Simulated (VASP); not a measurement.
Method: MS2 meta-GGA, VASP's PBE PAW potentials (set 64) (plane waves; VASP).

VASP input:

POSCAR:
```
SnS2
1
    1.8289497790    -3.1678342195    -0.0000000000
    1.8289497790     3.1678342195     0.0000000000
    0.0000000000    -0.0000000000     6.3656900320
Sn S
1 2
Direct
  1.0000000000   1.0000000000   0.0000000000
  0.3333330000   0.6666670000   0.2294867897
  0.6666670000   0.3333330000   0.7705132103
```

INCAR:
```
ALGO  =  Normal
EDIFF  =  1E-6
EDIFFG  =  -0.02
ENCUT  =  520
IBRION  =  2
ISIF  =  3
ISMEAR  =  0
LASPH  =  .True.
LCHARG  =  .False.
LMAXMIX  =  4
LMIXTAU  =  .True.
LREAL  =  .False.
LWAVE  =  .False.
METAGGA  =  MS2
NELM  =  100
NSW  =  60
PREC  =  Accurate
SIGMA  =  0.05
SYSTEM  =  SnS2
```

**KPOINTS**
```
Automatic mesh
0
Gamma
6 6 3
0 0 0
```

POTCAR, in this order: Sn_d S (PBE.64 set). Program: vasp_std.

Output

OUTCAR:
```
 ion  position               nearest neighbor table
   1  0.000  0.000  0.000-   2 2.57   3 2.57   3 2.57   2 2.57   3 2.57   2 2.57
   2  0.333  0.667  0.229-   1 2.57   1 2.57   1 2.57
   3  0.667  0.333  0.771-   1 2.57   1 2.57   1 2.57
  LATTYP: Found a hexagonal cell.
 ALAT       =     3.6578997986
 C/A-ratio  =     1.7402581762
 Subroutine PRICEL returns:
 Original cell was already a primitive cell.
 Subroutine GETGRP returns: Found 12 space group operations
The static configuration has the point symmetry D_3d.
The dynamic configuration has the point symmetry D_3d.
 Subroutine INISYM returns: Found 12 space group operations
 Subroutine IBZKPT returns following result:
 Found     17 irreducible k-points:

 Following reciprocal coordinates:
            Coordinates               Weight
  0.000000  0.000000  0.000000      1.000000
  0.166667  0.000000  0.000000      6.000000
  0.333333  0.000000  0.000000      6.000000
  0.500000  0.000000  0.000000      3.000000
  0.166667  0.166667  0.000000      6.000000
  0.333333  0.166667  0.000000     12.000000
  0.333333  0.333333  0.000000      2.000000
  0.000000  0.000000  0.333333      2.000000
  0.166667  0.000000  0.333333      6.000000
  0.000000  0.166667  0.333333      6.000000
  0.333333  0.000000  0.333333      6.000000
  0.000000  0.333333  0.333333      6.000000
  0.500000  0.000000  0.333333      6.000000
  0.166667  0.166667  0.333333     12.000000
  0.333333  0.166667  0.333333     12.000000
 -0.166667  0.500000  0.333333     12.000000
  0.333333  0.333333  0.333333      4.000000
   k-points           NKPTS =     17   k-points in BZ     NKDIM =     17   number of bands    NBANDS=     17
   number of dos      NEDOS =    301   number of ions     NIONS =      3
   total plane-waves  NPLWV =  37632
   dimension x,y,z NGX =    28 NGY =   28 NGZ =   48
   dimension x,y,z NGXF=    56 NGYF=   56 NGZF=   96
...
```

OSZICAR:
```
       N       E                     dE             d eps       ncg     rms          rms(c)
DAV:   1     0.177788303513E+03    0.17779E+03   -0.12023E+04   579   0.165E+03
DAV:   2    -0.155405262669E+02   -0.19333E+03   -0.18943E+03   650   0.392E+02
DAV:   3    -0.367203611337E+02   -0.21180E+02   -0.20764E+02   768   0.122E+02
DAV:   4    -0.374030292670E+02   -0.68267E+00   -0.68198E+00   714   0.232E+01
DAV:   5    -0.374216872940E+02   -0.18658E-01   -0.18657E-01   926   0.376E+00    0.128E+01
DAV:   6    -0.256368366604E+02    0.11785E+02   -0.10265E+01   595   0.494E+01    0.605E+00
DAV:   7    -0.190870414239E+02    0.65498E+01   -0.56799E+00   580   0.230E+01    0.308E+00
DAV:   8    -0.192463833687E+02   -0.15934E+00   -0.58401E-01   644   0.959E+00    0.202E+00
DAV:   9    -0.191357096443E+02    0.11067E+00   -0.26715E-01   693   0.615E+00    0.104E+00
DAV:  10    -0.192365435774E+02   -0.10083E+00   -0.27648E-01   589   0.640E+00    0.617E-01
DAV:  11    -0.192378062307E+02   -0.12627E-02   -0.78684E-02   589   0.364E+00    0.245E-01
DAV:  12    -0.192472541876E+02   -0.94480E-02   -0.99725E-03   617   0.109E+00    0.117E-01
DAV:  13    -0.192491132501E+02   -0.18591E-02   -0.24681E-03   677   0.574E-01    0.339E-02
DAV:  14    -0.192491900503E+02   -0.76800E-04   -0.39221E-04   756   0.256E-01    0.221E-02
DAV:  15    -0.192491498355E+02    0.40215E-04   -0.14650E-04   596   0.142E-01    0.291E-02
DAV:  16    -0.192492785943E+02   -0.12876E-03   -0.16922E-04   591   0.172E-01    0.687E-03
DAV:  17    -0.192492804172E+02   -0.18229E-05   -0.10590E-05   754   0.359E-02    0.406E-03
DAV:  18    -0.192492796001E+02    0.81704E-06   -0.29739E-07   511   0.531E-03
   1 F= -.19249280E+02 E0= -.19249280E+02  d E =-.192493E+02
       N       E                     dE             d eps       ncg     rms          rms(c)
DAV:   1    -0.192579878883E+02   -0.87075E-02   -0.29742E-01   729   0.899E+00    0.735E-01
DAV:   2    -0.192504887809E+02    0.74991E-02   -0.21637E-02   755   0.266E+00    0.315E-01
DAV:   3    -0.192479907779E+02    0.24980E-02   -0.47252E-03   725   0.114E+00    0.117E-01
DAV:   4    -0.192482536034E+02   -0.26283E-03   -0.12054E-03   614   0.440E-01    0.673E-02
DAV:   5    -0.192483355674E+02   -0.81964E-04   -0.28726E-04   596   0.236E-01    0.669E-02
DAV:   6    -0.192485414295E+02   -0.20586E-03   -0.15012E-04   698   0.188E-01    0.134E-02
DAV:   7    -0.192485518136E+02   -0.10384E-04   -0.29365E-05   638   0.565E-02    0.699E-03
DAV:   8    -0.192485824019E+02   -0.30588E-04   -0.70806E-06   601   0.347E-02    0.684E-03
DAV:   9    -0.192485965095E+02   -0.14108E-04   -0.54142E-06   687   0.332E-02    0.472E-03
DAV:  10    -0.192485874309E+02    0.90786E-05   -0.26657E-06   503   0.256E-02    0.108E-03
DAV:  11    -0.192485863097E+02    0.11211E-05   -0.18051E-07   304   0.500E-03    0.473E-04
DAV:  12    -0.192485845394E+02    0.17704E-05   -0.67756E-08   296   0.356E-03    0.460E-04
DAV:  13    -0.192485858386E+02   -0.12992E-05   -0.25873E-08   295   0.228E-03    0.245E-04
DAV:  14    -0.192485853645E+02    0.47406E-06   -0.48044E-09   295   0.120E-03
   2 F= -.19248585E+02 E0= -.19248585E+02  d E =0.694236E-03
       N       E                     dE             d eps       ncg     rms          rms(c)
DAV:   1    -0.192535404463E+02   -0.49546E-02   -0.16214E-01   727   0.676E+00    0.536E-01
DAV:   2    -0.192506448071E+02    0.28956E-02   -0.11663E-02   750   0.194E+00    0.230E-01
DAV:   3    -0.192496900253E+02    0.95478E-03   -0.25387E-03   727   0.831E-01    0.838E-02
DAV:   4    -0.192497160480E+02   -0.26023E-04   -0.67561E-04   599   0.332E-01    0.469E-02
DAV:   5    -0.192495799369E+02    0.13611E-03   -0.15800E-04   589   0.175E-01    0.471E-02
DAV:   6    -0.192494399438E+02    0.13999E-03   -0.73804E-05   711   0.131E-01    0.922E-03
DAV:   7    -0.192494431942E+02   -0.32504E-05   -0.16089E-05   667   0.426E-02    0.536E-03
DAV:   8    -0.192494228159E+02    0.20378E-04   -0.28159E-06   622   0.206E-02    0.476E-03
DAV:   9    -0.192494141068E+02    0.87091E-05   -0.25977E-06   479   0.230E-02    0.312E-03
DAV:  10    -0.192494184320E+02   -0.43251E-05   -0.14651E-06   448   0.185E-02    0.828E-04
DAV:  11    -0.192494195149E+02   -0.10830E-05   -0.79357E-08   297   0.310E-03    0.329E-04
DAV:  12    -0.192494202979E+02   -0.78295E-06   -0.32412E-08   293   0.223E-03
   3 F= -.19249420E+02 E0= -.19249420E+02  d E =-.140698E-03
       N       E                     dE             d eps       ncg     rms          rms(c)
DAV:   1    -0.192499581132E+02   -0.53860E-03   -0.15537E-02   726   0.207E+00    0.167E-01
DAV:   2    -0.192494303993E+02    0.52771E-03   -0.11227E-03   748   0.604E-01    0.716E-02
DAV:   3    -0.192492465922E+02    0.18381E-03   -0.24504E-04   719   0.259E-01    0.263E-02
DAV:   4    -0.192492773455E+02   -0.30753E-04   -0.64230E-05   597   0.102E-01    0.149E-02
DAV:   5    -0.192493064863E+02   -0.29141E-04   -0.15200E-05   590   0.544E-02    0.149E-02
DAV:   6    -0.192493521683E+02   -0.45682E-04   -0.74672E-06   700   0.417E-02    0.294E-03
DAV:   7    -0.192493530182E+02   -0.84996E-06   -0.14844E-06   522   0.132E-02
   4 F= -.19249353E+02 E0= -.19249353E+02  d E =-.734181E-04
```

File OUTCAR:
```
------------------------ aborting loop because EDIFF is reached ----------------------------------------
  FORCE on cell =-STRESS in cart. coord.  units (eV):
  Direction    XX          YY          ZZ          XY          YZ          ZX
  --------------------------------------------------------------------------------------
  Total       -0.0142217     -0.0142217      0.0403610      0.0000000     -0.0000000      0.0000000
  in kB       -0.3101319     -0.3101320      0.8801483      0.0000000     -0.0000000      0.0000000
  external PRESSURE =       0.0866281 kB  Pullay stress =       0.0000000 kB
  volume of cell :       73.47
      direct lattice vectors                 reciprocal lattice vectors
     1.826172277 -3.163023444  0.000000000     0.273796731 -0.158076603  0.000000000
     1.826172277  3.163023444  0.000000000     0.273796731  0.158076603 -0.000000000
    -0.000000000  0.000000000  6.359781661    -0.000000000  0.000000000  0.157238102
 POSITION                                       TOTAL-FORCE (eV/Angst)
 -----------------------------------------------------------------------------------
      0.00000      0.00000      0.00000        -0.000000      0.000000      0.000000
      1.82617      1.05434      1.45813         0.000000     -0.000000     -0.003976
      1.82617     -1.05434      4.90165        -0.000000      0.000000      0.003976
 -----------------------------------------------------------------------------------
    total drift:                                0.000000     -0.000000      0.000000
  FREE ENERGIE OF THE ION-ELECTRON SYSTEM (eV)
  ---------------------------------------------------
  free  energy   TOTEN  =       -19.2493530182 eV

  energy  without entropy=      -19.2493530182  energy(sigma->0) =      -19.24935302

 reached required accuracy - stopping structural energy minimisation
```
(Selected blocks of OUTCAR.)

**CONTCAR**
```
SnS2
   1.00000000000000
     1.8261722773876554   -3.1630234443237772    0.0000000000000000
     1.8261722773876554    3.1630234443237772    0.0000000000000000
    -0.0000000000000000    0.0000000000000000    6.3597816608168278
  Sn              S
     1     2
Direct
     0.0000000000000000    0.0000000000000000    0.0000000000000000
     0.3333330000000032    0.6666669999999968    0.2292741149660898
     0.6666669999999968    0.3333330000000032    0.7707258850339103
```

The compound is SnS2 in the 1T layered structure. This run relaxes it. Symmetry was kept, so distortions that lower it aren't found. The start is the result of an earlier pass.
